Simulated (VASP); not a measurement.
# Li2MgBeP2 (P-4m2) in VASP: single point with LDA

Aim: the single point of Li2MgBeP2 with LDA.

All numbers are computed with VASP 6.6.1; they aren't measurements. Logs are shortened: lines on timing, memory, paths and dates and some standing lists are left out, and cuts for length are marked.

## 1. The crystal as given

It takes space group P-4m2 (No. 115, tetragonal). Conventional cell: a = 3.818 Å, b = 3.818 Å, c = 6.173 Å, α = 90.00°, β = 90.00°, γ = 90.00°. Around Li (site symmetry 2mm) lie 5 P at 2.48 to 2.82 Å. Mg (site symmetry -4m2) has 4 P at 2.39 Å and 4 Be at 2.70 Å as nearest neighbours. Be (site symmetry -4m2) has 4 P at 2.39 Å and 4 Mg at 2.70 Å as nearest neighbours. Around P (site symmetry 2mm) lie 2 Mg at 2.39 Å and 2 Be at 2.39 Å and 1 Li at 2.48 Å.

The cell was built by a generator and needn't be a form met in nature.

## 2. Single point, LDA

INCAR

```
PREC = Accurate ; ENCUT = 520
EDIFF = 1E-7 ; ISMEAR = 0
SIGMA = 0.01 ; LREAL = False
LASPH = True ; NELM = 80
ALGO = Normal ; ISIF = 2
LWAVE = False ; LCHARG = False
GGA = CA ; NBANDS = 19
```

KPOINTS

```
regular mesh
0
Gamma
  6 6 4
```

POSCAR

```
Li2MgBeP2
1.0
    3.8181381411      0.0000000000      0.0000000000
    0.0000000000      3.8181381411      0.0000000000
    0.0000000000      0.0000000000      6.1725786012
Li Mg Be P
2 1 1 2
Direct
    0.5000000000      0.0000000000      0.3640659429
    0.0000000000      0.5000000000      0.6359340571
    0.5000000000      0.5000000000      0.0000000000
    0.0000000000      0.0000000000      0.0000000000
    0.5000000000      0.0000000000      0.7657488091
    0.0000000000      0.5000000000      0.2342511909
```

Potentials or basis: VASP PAW LDA potentials, release 64 (Li_sv, Mg, Be, P).

The run is started by

```sh
> cat potpaw_LDA.64/Li_sv/POTCAR potpaw_LDA.64/Mg/POTCAR potpaw_LDA.64/Be/POTCAR potpaw_LDA.64/P/POTCAR > POTCAR
> mpirun -np 1 vasp_std > vasp.out
```

OUTCAR:

```text
PREC = Accurate
   ENCUT = 520
   EDIFF = 1E-7
   ISMEAR = 0
   LREAL = False
   LASPH = True
   NELM = 80
   ISIF = 2
   GGA = CA

 ion  position               nearest neighbor table
   1  0.500  0.000  0.364-   5 2.48   3 2.95   3 2.95
   2  0.000  0.500  0.636-   6 2.48   3 2.95   3 2.95
   3  0.500  0.500  0.000-   5 2.39   6 2.39   5 2.39   6 2.39   4 2.70   4 2.70   4 2.70   4 2.70
                             2 2.95   1 2.95   2 2.95   1 2.95
   4  0.000  0.000  0.000-   5 2.39   6 2.39   6 2.39   5 2.39   3 2.70   3 2.70   3 2.70   3 2.70

   5  0.500  0.000  0.766-   3 2.39   4 2.39   3 2.39   4 2.39   1 2.48
   6  0.000  0.500  0.234-   3 2.39   4 2.39   4 2.39   3 2.39   2 2.48

  LATTYP: Found a simple tetragonal cell.
 ALAT       =     3.8181381411
 C/A-ratio  =     1.6166462221

  Lattice vectors:

 A1 = (   3.8181381411,   0.0000000000,   0.0000000000)
 A2 = (   0.0000000000,   3.8181381411,   0.0000000000)
 A3 = (   0.0000000000,   0.0000000000,   6.1725786012)

Analysis of symmetry for initial positions (statically):
=====================================================================
 Subroutine PRICEL returns:
 Original cell was already a primitive cell.

 Routine SETGRP: Setting up the symmetry group for a
 simple tetragonal supercell.

 Subroutine GETGRP returns: Found  8 space group operations
 (whereof  8 operations were pure point group operations)
 out of a pool of 16 trial point group operations.

The static configuration has the point symmetry D_2d.

Analysis of symmetry for dynamics (positions and initial velocities):
=====================================================================
 Subroutine PRICEL returns:
 Original cell was already a primitive cell.

 Routine SETGRP: Setting up the symmetry group for a
 simple tetragonal supercell.

 Subroutine GETGRP returns: Found  8 space group operations
 (whereof  8 operations were pure point group operations)
 out of a pool of 16 trial point group operations.

The dynamic configuration has the point symmetry D_2d.

 Subroutine INISYM returns: Found  8 space group operations
 (whereof  8 operations are pure point group operations),
 and found     1 'primitive' translations

----------------------------------------------------------------------------------------

                                     Primitive cell

[... 95 lines left out ...]
   LASPH  =      T    aspherical Exc in radial PAW
   ENCUT  =  520.0 eV  38.22 Ry    6.18 a.u.   7.10  7.10 11.48*2*pi/ulx,y,z
   NELM   =     80;   NELMIN=  2; NELMDL= -5     # of ELM steps
   EDIFF  = 0.1E-06   stopping-criterion for ELM
   LREAL  =      F    real-space projection
   EDIFFG = 0.1E-05   stopping-criterion for IOM
   NSW    =      0    number of steps for IOM
   IBRION =     -1    ionic relax: 0-MD 1-quasi-New 2-CG
   NFREE  =      0    steps in history (QN), initial steepest desc. (CG)
   ISIF   =      2    stress and relaxation
   ISYM   =      2    0-nonsym 1-usesym 2-fastsym
   POTIM  = 0.5000    time-step for ionic-motion
   TEBEG  =    0.0;   TEEND  =   0.0 temperature during run
   PSTRESS=    0.0 pullay stress
   NELECT =      20.0000    total number of electrons
   NUPDOWN=      -1.0000    fix difference up-down
   EMIN   =  10.00;   EMAX   =-10.00  energy-range for DOS
   EFERMI =   0.00;   METHOD = LEGACY
   ISMEAR =     0;   SIGMA  =   0.01  broadening in eV -4-tet -1-fermi 0-gaus
   EFERMI_NEDOS =   21; number of points for ismear=-14 and -15
   IALGO  =     38    algorithm
   IMIX   =      4    mixing-type and parameters
     AMIX     =   0.40;   BMIX     =  1.00
     AMIX_MAG =   1.60;   BMIX_MAG =  1.00
  volume/ion in A,a.u.               =      15.00       101.21
  Fermi-wavevector in a.u.,A,eV,Ry     =   0.991657  1.873960 13.379749  0.983384
  Thomas-Fermi vector in A             =   2.123414
   LORBIT       =      0    0 simple, 1 ext, 2 COOP (PROOUT), +10 PAW based schemes
   GGA     = CA    functional components
   LHFCALC =     F    Hartree Fock is set to
   AEXX    =    0.0000 exact exchange contribution
   IVDW    =     0    specifies the selected vdW correction
   LEPSILON=     F    determine dielectric tensor
   LRPA    =     F    only Hartree local field effects (RPA)
 non-spin polarized calculation
 Gauss-broadening in eV      SIGMA  =   0.01
  energy-cutoff  :      520.00
  volume of cell :       89.98
 maximum number of plane-waves:      2440
   NGX = 15   NGY = 15   NGZ = 23

 number of electron      20.0000019 magnetization

 Free energy of the ion-electron system (eV)
  ---------------------------------------------------
  ext. energy  EPLUGINS =         0.00000000
  ---------------------------------------------------
  free energy    TOTEN  =       -25.49003679 eV

  energy without entropy =      -25.49003679  energy(sigma->0) =      -25.49003679

 E-fermi :   4.0081     XC(G=0):  -9.4345

 val. band max:        3.9609035764   @ k =   0.1667   0.0000   0.0000
 cond. band min:       5.1092329801   @ k =   0.0000   0.0000   0.5000
 fundamental gap:      1.1483294037
 Fermi energy:         4.0080941817

 k-point     1 :       0.0000    0.0000    0.0000
  band No.  band energies     occupation
      1     -41.0495      2.00000
      2     -41.0405      2.00000
      3      -7.1673      2.00000
      4      -5.5395      2.00000
      5      -0.6569      2.00000
      6       1.8136      2.00000
[... 505 lines left out ...]
      6      -0.8545      2.00000
[... 11 lines left out ...]
     18      11.7588      0.00000
     19      12.8637      0.00000

 [... further k-points ...]
[... 5 lines left out ...]
  --------------------------------------------------------------------------------------
  -------------------------------------------------------------------------------------
  Total       -0.0503758     -0.0503758     -0.0125637      0.0000000      0.0000000      0.0000000
  in kB       -0.8969379     -0.8969379     -0.2236955      0.0000000      0.0000000      0.0000000
  external PRESSURE =      -0.6725238 kB  Pullay stress =       0.0000000 kB

 VOLUME and BASIS-vectors are now :
 -----------------------------------------------------------------------------
  energy-cutoff  :      520.00
  volume of cell :       89.98
      direct lattice vectors                 reciprocal lattice vectors
     3.818138141  0.000000000  0.000000000     0.261907758  0.000000000  0.000000000
     0.000000000  3.818138141  0.000000000     0.000000000  0.261907758  0.000000000
     0.000000000  0.000000000  6.172578601     0.000000000  0.000000000  0.162006847

 POSITION                                       TOTAL-FORCE (eV/Angst)
 -----------------------------------------------------------------------------------
      1.90907      0.00000      2.24723        -0.000000      0.000000     -0.004413
      0.00000      1.90907      3.92535         0.000000      0.000000      0.004413
      1.90907      1.90907      0.00000         0.000000     -0.000000      0.000000
      0.00000      0.00000      0.00000         0.000000      0.000000      0.000000
      1.90907      0.00000      4.72664         0.000000     -0.000000     -0.009295
      0.00000      1.90907      1.44593         0.000000      0.000000      0.009295
 -----------------------------------------------------------------------------------
    total drift:                                0.000000     -0.000000      0.000000

  FREE ENERGIE OF THE ION-ELECTRON SYSTEM (eV)
  ---------------------------------------------------
  free  energy   TOTEN  =       -25.4900367875 eV

  energy  without entropy=      -25.4900367875  energy(sigma->0) =      -25.49003679
```

OSZICAR:

```text
N       E                     dE             d eps       ncg     rms          rms(c)
DAV:   1     0.723456291098E+02    0.72346E+02   -0.85370E+03  1140   0.990E+02
DAV:   2    -0.158184202002E+02   -0.88164E+02   -0.84340E+02  1416   0.200E+02
DAV:   3    -0.257474382514E+02   -0.99290E+01   -0.98645E+01  2038   0.453E+01
DAV:   4    -0.260920290373E+02   -0.34459E+00   -0.34355E+00  1556   0.103E+01
DAV:   5    -0.261112168015E+02   -0.19188E-01   -0.19183E-01  1760   0.205E+00    0.580E+00
DAV:   6    -0.255892529609E+02    0.52196E+00   -0.71864E-01  1327   0.310E+00    0.364E+00
DAV:   7    -0.254947921930E+02    0.94461E-01   -0.31146E-01  1626   0.211E+00    0.145E+00
DAV:   8    -0.254900979280E+02    0.46943E-02   -0.47020E-02  1566   0.107E+00    0.150E-01
DAV:   9    -0.254900462284E+02    0.51700E-04   -0.24326E-03  1493   0.259E-01    0.965E-02
DAV:  10    -0.254900375578E+02    0.86707E-05   -0.23634E-04  1513   0.807E-02    0.297E-02
DAV:  11    -0.254900361283E+02    0.14295E-05   -0.28245E-05  1666   0.295E-02    0.186E-02
DAV:  12    -0.254900368875E+02   -0.75923E-06   -0.16289E-06  1583   0.716E-03    0.429E-03
DAV:  13    -0.254900367875E+02    0.99975E-07   -0.90783E-07  1394   0.412E-03
   1 F= -.25490037E+02 E0= -.25490037E+02  d E =-.333878E-13
```

It used 15 s of CPU time on 1 thread of Intel(R) Xeon(R) 6975P-C (Granite Rapids), on a shared host, which was overloaded at the time.

Results:

```yaml
Free_energy: -25.4900 eV
Largest_force: 0.009 eV/Å
Band_gap_on_the_k_mesh: 1.15 eV, indirect (least direct gap 1.59 eV)
```

Forces on the atoms (eV/Å):
```
Li   0.000  0.000 -0.004
Li   0.000  0.000  0.004
Mg   0.000  0.000  0.000
Be   0.000  0.000  0.000
P    0.000  0.000 -0.009
P    0.000  0.000  0.009
```

Caveat: the cutoff is under 1.25 times the usual one of these potentials, so pressure, stress and relaxed cells hold a basis-set (Pulay) error. Expect the measured gap to be larger: semilocal functionals such as LDA lack the derivative discontinuity.
